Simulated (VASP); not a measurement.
# MnInF3 (Pm-3m) in VASP: a series of runs

Runs on MnInF3. Level: PBE. Tasks: single point, relaxation of cell and atoms.

All numbers are computed with VASP 6.6.1; they aren't measurements. Logs are shortened: lines on timing, memory, paths and dates and some standing lists are left out, and cuts for length are marked.

### Step 1. The cell of the first run

The structure is cubic, space group Pm-3m (No. 221). Conventional cell: a = 4.458 Å, b = 4.458 Å, c = 4.458 Å, α = 90.00°, β = 90.00°, γ = 90.00°. Mn (site symmetry m-3m) has 12 F at 3.15 Å and 8 In at 3.86 Å within 4.1 Å. In (site symmetry m-3m) has 6 F at 2.23 Å within 2.9 Å. Within 2.9 Å of F (site symmetry 4/mmm) lie 2 In at 2.23 Å.

### Step 2. Single point, PBE, collinear spin, ferromagnetic start

INCAR reads:

```
SYSTEM = MnInF3
ALGO = Normal ; EDIFF = 1E-7
ENCUT = 520 ; GGA = PE
ISIF = 2 ; ISMEAR = 0
ISPIN = 2 ; LASPH = .TRUE.
LCHARG = .FALSE. ; LMAXMIX = 4
LORBIT = 11 ; LREAL = .FALSE.
LWAVE = .FALSE. ; MAGMOM = 4 0 0 0 0
NBANDS = 36 ; NELM = 150
PREC = Accurate ; SIGMA = 0.1
```

KPOINTS reads:

```
k-points
0
G
  4 4 4
  0 0 0
```

POSCAR reads:

```
MnInF3
1.0
    4.4582630336      0.0000000000      0.0000000000
    0.0000000000      4.4582630336      0.0000000000
    0.0000000000      0.0000000000      4.4582630336
Mn In F
1 1 3
Direct
    0.5000000000      0.5000000000      0.5000000000
    0.0000000000      0.0000000000      0.0000000000
    0.5000000000      0.0000000000      0.0000000000
    0.0000000000      0.5000000000      0.0000000000
    0.0000000000      0.0000000000      0.5000000000
```

Potentials or basis: VASP PAW PBE potentials, release 64 (Mn_pv, In_d, F).

Launch:

```sh
> cat potpaw_PBE.64/Mn_pv/POTCAR potpaw_PBE.64/In_d/POTCAR potpaw_PBE.64/F/POTCAR > POTCAR
> mpirun -np 1 vasp_std > vasp.out
```

OUTCAR:

```text
SYSTEM = MnInF3
   EDIFF = 1E-7
   ENCUT = 520
   GGA = PE
   ISIF = 2
   ISMEAR = 0
   ISPIN = 2
   LASPH = .TRUE.
   LORBIT = 11
   LREAL = .FALSE.
   NELM = 150
   PREC = Accurate

 ion  position               nearest neighbor table
   1  0.500  0.500  0.500-
   2  0.000  0.000  0.000-   3 2.23   4 2.23   5 2.23   5 2.23   4 2.23   3 2.23
   3  0.500  0.000  0.000-   2 2.23   2 2.23
   4  0.000  0.500  0.000-   2 2.23   2 2.23
   5  0.000  0.000  0.500-   2 2.23   2 2.23

  LATTYP: Found a simple cubic cell.
 ALAT       =     4.4582630336

  Lattice vectors:

 A1 = (   4.4582630336,   0.0000000000,   0.0000000000)
 A2 = (   0.0000000000,   4.4582630336,   0.0000000000)
 A3 = (   0.0000000000,   0.0000000000,   4.4582630336)

Analysis of symmetry for initial positions (statically):
=====================================================================
 Subroutine PRICEL returns:
 Original cell was already a primitive cell.

 Routine SETGRP: Setting up the symmetry group for a
 simple cubic supercell.

 Subroutine GETGRP returns: Found 48 space group operations
 (whereof 48 operations were pure point group operations)
 out of a pool of 48 trial point group operations.

The static configuration has the point symmetry O_h .

Analysis of symmetry for dynamics (positions and initial velocities):
=====================================================================
 Subroutine PRICEL returns:
 Original cell was already a primitive cell.

 Routine SETGRP: Setting up the symmetry group for a
 simple cubic supercell.

 Subroutine GETGRP returns: Found 48 space group operations
 (whereof 48 operations were pure point group operations)
 out of a pool of 48 trial point group operations.

The dynamic configuration has the point symmetry O_h .

Analysis of structural, dynamic, and magnetic symmetry:
=====================================================================
 Subroutine PRICEL returns:
 Original cell was already a primitive cell.

 Routine SETGRP: Setting up the symmetry group for a
 simple cubic supercell.

 Subroutine GETGRP returns: Found 48 space group operations
 (whereof 48 operations were pure point group operations)
 out of a pool of 48 trial point group operations.

The overall configuration has the point symmetry O_h .

 Subroutine INISYM returns: Found 48 space group operations
 (whereof 48 operations are pure point group operations),
 and found     1 'primitive' translations

----------------------------------------------------------------------------------------

                                     Primitive cell

  volume of cell :      88.6129

  direct lattice vectors                    reciprocal lattice vectors
     4.458263034  0.000000000  0.000000000     0.224302602  0.000000000  0.000000000
     0.000000000  4.458263034  0.000000000     0.000000000  0.224302602  0.000000000
     0.000000000  0.000000000  4.458263034     0.000000000  0.000000000  0.224302602

  length of vectors
     4.458263034  4.458263034  4.458263034     0.224302602  0.224302602  0.224302602

  position of ions in fractional coordinates (direct lattice)
     0.500000000  0.500000000  0.500000000
     0.000000000  0.000000000  0.000000000
     0.500000000  0.000000000  0.000000000
     0.000000000  0.500000000  0.000000000
     0.000000000  0.000000000  0.500000000

  ion indices of the primitive-cell ions
   primitive index   ion index
                 1           1
                 2           2
                 3           3
                 4           4
                 5           5

----------------------------------------------------------------------------------------

 KPOINTS: k-points

Automatic generation of k-mesh.
 Grid dimensions read from file:
 generate k-points for:    4    4    4

 Generating k-lattice:

  Cartesian coordinates                     Fractional coordinates (reciprocal lattice)
     0.056075651  0.000000000  0.000000000     0.250000000  0.000000000  0.000000000
     0.000000000  0.056075651  0.000000000     0.000000000  0.250000000  0.000000000
     0.000000000  0.000000000  0.056075651     0.000000000  0.000000000  0.250000000

  Length of vectors
     0.056075651  0.056075651  0.056075651

  Shift w.r.t. Gamma in fractional coordinates (k-lattice)
     0.000000000  0.000000000  0.000000000

 Subroutine IBZKPT returns following result:
 ===========================================

 Found     10 irreducible k-points:

 Following reciprocal coordinates:
            Coordinates               Weight
  0.000000  0.000000  0.000000      1.000000
  0.250000  0.000000  0.000000      6.000000
  0.500000  0.000000  0.000000      3.000000
  0.250000  0.250000  0.000000     12.000000
  0.500000  0.250000  0.000000     12.000000
  0.500000  0.500000  0.000000      3.000000
  0.250000  0.250000  0.250000      8.000000
  0.500000  0.250000  0.250000     12.000000
  0.500000  0.500000  0.250000      6.000000
  0.500000  0.500000  0.500000      1.000000
   k-points           NKPTS =     10   k-points in BZ     NKDIM =     10   number of bands    NBANDS=     36
   number of dos      NEDOS =    301   number of ions     NIONS =      5
   total plane-waves  NPLWV =  46656
   dimension x,y,z NGX =    36 NGY =   36 NGZ =   36
   dimension x,y,z NGXF=    72 NGYF=   72 NGZF=   72
   ions per type =               1   1   3
   NGX,Y,Z   is equivalent  to a cutoff of  13.42, 13.42, 13.42 a.u.
   NGXF,Y,Z  is equivalent  to a cutoff of  26.85, 26.85, 26.85 a.u.
 SYSTEM =  MnInF3
   PREC   = accura    normal or accurate (medium, high low for compatibility)
   ISTART =      0    job   : 0-new  1-cont  2-samecut
   ICHARG =      2    charge: 1-file 2-atom 10-const
   ISPIN  =      2    spin polarized calculation?
   LNONCOLLINEAR =      F non collinear calculations
   LSORBIT =      F    spin-orbit coupling
   LASPH  =      T    aspherical Exc in radial PAW
   ENCUT  =  520.0 eV  38.22 Ry    6.18 a.u.   8.29  8.29  8.29*2*pi/ulx,y,z
   NELM   =    150;   NELMIN=  2; NELMDL= -5     # of ELM steps
   EDIFF  = 0.1E-06   stopping-criterion for ELM
   LREAL  =      F    real-space projection
   EDIFFG = 0.1E-05   stopping-criterion for IOM
   NSW    =      0    number of steps for IOM
   IBRION =     -1    ionic relax: 0-MD 1-quasi-New 2-CG
   NFREE  =      0    steps in history (QN), initial steepest desc. (CG)
   ISIF   =      2    stress and relaxation
   ISYM   =      2    0-nonsym 1-usesym 2-fastsym
   POTIM  = 0.5000    time-step for ionic-motion
   TEBEG  =    0.0;   TEEND  =   0.0 temperature during run
   PSTRESS=    0.0 pullay stress
   NELECT =      47.0000    total number of electrons
   NUPDOWN=      -1.0000    fix difference up-down
   EMIN   =  10.00;   EMAX   =-10.00  energy-range for DOS
   EFERMI =   0.00;   METHOD = LEGACY
   ISMEAR =     0;   SIGMA  =   0.10  broadening in eV -4-tet -1-fermi 0-gaus
   EFERMI_NEDOS =   21; number of points for ismear=-14 and -15
   IALGO  =     38    algorithm
   IMIX   =      4    mixing-type and parameters
     AMIX     =   0.40;   BMIX     =  1.00
     AMIX_MAG =   1.60;   BMIX_MAG =  1.00
  volume/ion in A,a.u.               =      17.72       119.60
  Fermi-wavevector in a.u.,A,eV,Ry     =   1.325181  2.504228 23.893243  1.756104
  Thomas-Fermi vector in A             =   2.454661
   LORBIT       =     11    0 simple, 1 ext, 2 COOP (PROOUT), +10 PAW based schemes
   GGA     = PE    functional components
   LHFCALC =     F    Hartree Fock is set to
   AEXX    =    0.0000 exact exchange contribution
   IVDW    =     0    specifies the selected vdW correction
   LEPSILON=     F    determine dielectric tensor
   LRPA    =     F    only Hartree local field effects (RPA)
 spin polarized calculation
 Gauss-broadening in eV      SIGMA  =   0.10
  energy-cutoff  :      520.00
  volume of cell :       88.61
 maximum number of plane-waves:      2409
 NGX is ok and might be reduce to    36
   NGX = 17   NGY = 17   NGZ = 17

 number of electron      46.9999992 magnetization       5.3645738

 Free energy of the ion-electron system (eV)
  ---------------------------------------------------
  ext. energy  EPLUGINS =         0.00000000
  ---------------------------------------------------
  free energy    TOTEN  =       -23.73987817 eV

  energy without entropy =      -23.72028951  energy(sigma->0) =      -23.73008384

 E-fermi :   4.1061     XC(G=0):  -9.1419

 val. band max:        4.0235109877   @ k =   0.2500   0.0000   0.0000
 cond. band min:       4.1076359040   @ k =   0.5000   0.2500   0.2500
 fundamental gap:      0.0841249163
 Fermi energy:         4.1060983084

 spin component 1

 k-point     1 :       0.0000    0.0000    0.0000
  band No.  band energies     occupation
      1     -47.8119      1.00000
      2     -47.8119      1.00000
      3     -47.8119      1.00000
      4     -20.6711      1.00000
      5     -20.4098      1.00000
      6     -20.4098      1.00000
[... 369 lines left out ...]
     34      17.2712      0.00000
     35      17.2712      0.00000
 Fermi energy:         4.1060983084

 spin component 2

 k-point     1 :       0.0000    0.0000    0.0000
  band No.  band energies     occupation
      1     -42.9859      1.00000
      2     -42.9859      1.00000
      3     -42.9859      1.00000
      4     -20.6417      1.00000
      5     -20.3770      1.00000
      6     -20.3770      1.00000
[... 369 lines left out ...]
     34      17.9168      0.00000
     35      17.9168      0.00000
 [bands above 35 left out]

------------------------ aborting loop because EDIFF is reached ----------------------------------------

  FORCE on cell =-STRESS in cart. coord.  units (eV):
  Direction    XX          YY          ZZ          XY          YZ          ZX
  --------------------------------------------------------------------------------------
  -------------------------------------------------------------------------------------
  Total        0.1465047      0.1465047      0.1465047      0.0000000      0.0000000      0.0000000
  in kB        2.6488968      2.6488968      2.6488968      0.0000000      0.0000000      0.0000000
  external PRESSURE =       2.6488968 kB  Pullay stress =       0.0000000 kB

 VOLUME and BASIS-vectors are now :
 -----------------------------------------------------------------------------
  energy-cutoff  :      520.00
  volume of cell :       88.61
      direct lattice vectors                 reciprocal lattice vectors
     4.458263034  0.000000000  0.000000000     0.224302602  0.000000000  0.000000000
     0.000000000  4.458263034  0.000000000     0.000000000  0.224302602  0.000000000
     0.000000000  0.000000000  4.458263034     0.000000000  0.000000000  0.224302602

 POSITION                                       TOTAL-FORCE (eV/Angst)
 -----------------------------------------------------------------------------------
      2.22913      2.22913      2.22913         0.000000      0.000000      0.000000
      0.00000      0.00000      0.00000         0.000000      0.000000      0.000000
      2.22913      0.00000      0.00000         0.000000      0.000000      0.000000
      0.00000      2.22913      0.00000         0.000000      0.000000      0.000000
      0.00000      0.00000      2.22913         0.000000      0.000000      0.000000
 -----------------------------------------------------------------------------------
    total drift:                                0.000000      0.000000     -0.000000

  FREE ENERGIE OF THE ION-ELECTRON SYSTEM (eV)
  ---------------------------------------------------
  free  energy   TOTEN  =       -23.7398781688 eV

  energy  without entropy=      -23.7202895079  energy(sigma->0) =      -23.73008384

 total charge

# of ion       s       p       d       tot
------------------------------------------
    1        0.336   5.999   4.837  11.173
    2        0.743   0.401   9.986  11.130
    3        1.752   4.303   0.000   6.055
    4        1.752   4.303   0.000   6.055
    5        1.752   4.303   0.000   6.055
--------------------------------------------------
tot          6.336  19.309  14.823  40.468

 magnetization (x)

# of ion       s       p       d       tot
------------------------------------------
    1        0.272   0.006   4.423   4.700
    2       -0.072  -0.011  -0.002  -0.085
    3       -0.002   0.024   0.000   0.022
    4       -0.002   0.024   0.000   0.022
    5       -0.002   0.024   0.000   0.022
--------------------------------------------------
tot          0.193   0.065   4.421   4.680
```

Run time: 2.2 min. Hardware: 1 thread of AMD EPYC 7R43 (Zen 3), shared host; peak memory 0.22 GiB.

What came out:

```
Free energy                                           : -23.7399 eV
Pressure                                              : 0.3 GPa
Net moment                                            : 5.36 μB per cell
Site moments                                          : Mn +4.70; In -0.09; F +0.02 μB
Valence electrons inside the program's atomic spheres : Mn 11.17; In 11.13; F 6.05
```

Caveat: spin-orbit coupling is left out, which moves the levels of the heavy elements; a cell with one magnetic atom can't hold antiferromagnetic order, which such compounds often take; semilocal functionals often make such compounds metallic where correlation or magnetic order opens a gap, which also shifts bond lengths. With open d or f shells a metallic result of PBE can be an artefact of self-interaction; +U or a hybrid may open a gap.

### Step 3. Relaxation of cell and atoms, PBE, collinear spin, ferromagnetic start

This run uses another cell than the first one, of 12.66 Å³/atom, 0.715 times its volume.

INCAR reads:

```
  PREC = Accurate
  ENCUT = 600
  EDIFF = 1E-6
  ISMEAR = 0
  SIGMA = 0.1
  LREAL = False
  LASPH = True
  NELM = 150
  ALGO = Normal
  ISIF = 3
  LWAVE = False
  LCHARG = False
  ISPIN = 2
  MAGMOM = 4 0 0 0 0
  LORBIT = 11
  LMAXMIX = 4
  GGA = PE
  IBRION = 2
  NSW = 90
  EDIFFG = -0.04
```

KPOINTS reads:

```
Automatic mesh
0
Gamma
  4 4 4
```

Edit POSCAR of step 2 so:

```diff
@@ -2,5 +2,5 @@
 1.0
-    4.4582630336      0.0000000000      0.0000000000
-    0.0000000000      4.4582630336      0.0000000000
-    0.0000000000      0.0000000000      4.4582630336
+    3.9857385400      0.0000000000      0.0000000000
+    0.0000000000      3.9857385400      0.0000000000
+    0.0000000000      0.0000000000      3.9857385400
 Mn In F
```

Potentials or basis: VASP PAW PBE potentials, release 64 (Mn_pv, In_d, F).

Launch:

```sh
> cat potpaw_PBE.64/Mn_pv/POTCAR potpaw_PBE.64/In_d/POTCAR potpaw_PBE.64/F/POTCAR > POTCAR
> mpirun -np 1 vasp_std > vasp.out
```

Wall time 3.9 min (1 thread of AMD EPYC 7R43 (Zen 3), shared host); peak memory 0.19 GiB.

It converged, with:

| Item | Value |
| --- | --- |
| Free energy | -23.6862 eV |
| Relaxed volume | 17.65 Å³/atom |
| Relaxed cell | a = 4.452 Å, b = 4.452 Å, c = 4.452 Å, α = 90.00°, β = 90.00°, γ = 90.00° |
| Space group after relaxing (to 0.05 Å) | Pm-3m (No. 221) |
| Energy gained by relaxing | 435.5 meV/atom |
| Ionic steps | 4 |
| Pressure after relaxing | 0.0 GPa |
| Net moment | 5.36 μB per cell |
| Site moments | Mn +4.70; In -0.09; F +0.02 μB |
| Valence electrons inside the program's atomic spheres | Mn 11.18; In 11.13; F 6.06 |

The path:
| step | energy change (eV) | largest force (eV/Å) | pressure (GPa) | volume (Å³) |
| --- | --- | --- | --- | --- |
| 1 | 0.0000 | 0.0000 | 37.72 | 63.32 |
| 2 | -2.0946 | 0.0000 | -3.90 | 94.76 |
| 3 | -2.1746 | 0.0000 | 0.79 | 87.09 |
| 4 | -2.1774 | 0.0000 | -0.02 | 88.26 |

Final structure:
```
CELL_PARAMETERS angstrom
4.45240 0.00000 0.00000
0.00000 4.45240 0.00000
0.00000 0.00000 4.45240
ATOMIC_POSITIONS crystal
Mn 0.50000 0.50000 0.50000
In 0.00000 0.00000 0.00000
F 0.50000 0.00000 0.00000
F 0.00000 0.50000 0.00000
F 0.00000 0.00000 0.50000
```

Levels at points of the mesh, in eV from the Fermi level:
Spin up:
```csv
k point,band 23,band 24,band 25,band 26,band 27,band 28,band 29,band 30
"(0.00, 0.00, 0.00)",-4.11,-4.11,-4.11,-3.75,-0.42,4.77,4.77,4.77
"(0.50, 0.00, 0.00)",-4.07,-3.94,-3.94,-1.07,-0.59,3.03,4.85,4.85
"(0.50, 0.50, 0.00)",-4.05,-3.93,-3.93,-0.48,1.44,1.92,1.92,4.74
"(0.50, 0.50, 0.50)",-4.17,-4.11,-4.11,-0.85,2.84,3.51,3.51,3.51
```
Spin down:
```tsv
k point	band 17	band 18	band 19	band 20	band 21	band 22	band 23	band 24	band 25	band 26
(0.00, 0.00, 0.00)	-5.63	-5.55	-5.55	-5.55	-3.18	0.13	0.13	0.22	0.22	0.22
(0.50, 0.00, 0.00)	-5.65	-5.65	-5.60	-5.60	-0.51	0.10	0.24	0.28	0.30	0.30
(0.50, 0.50, 0.00)	-5.66	-5.66	-5.46	-5.17	0.04	0.31	0.31	0.36	0.52	1.51
(0.50, 0.50, 0.50)	-5.46	-5.16	-5.16	-5.16	0.00	0.00	0.00	0.49	0.49	1.50
```

Caveat: the k points lie up to 0.35 Å⁻¹ apart in the final cell; the volume moved by over 15 % at a fixed basis, so the end points are rough; spin-orbit coupling is left out, which moves the levels of the heavy elements; a cell with one magnetic atom can't hold antiferromagnetic order, which such compounds often take; semilocal functionals often make such compounds metallic where correlation or magnetic order opens a gap, which also shifts bond lengths. With open d or f shells a metallic result of PBE can be an artefact of self-interaction; +U or a hybrid may open a gap.
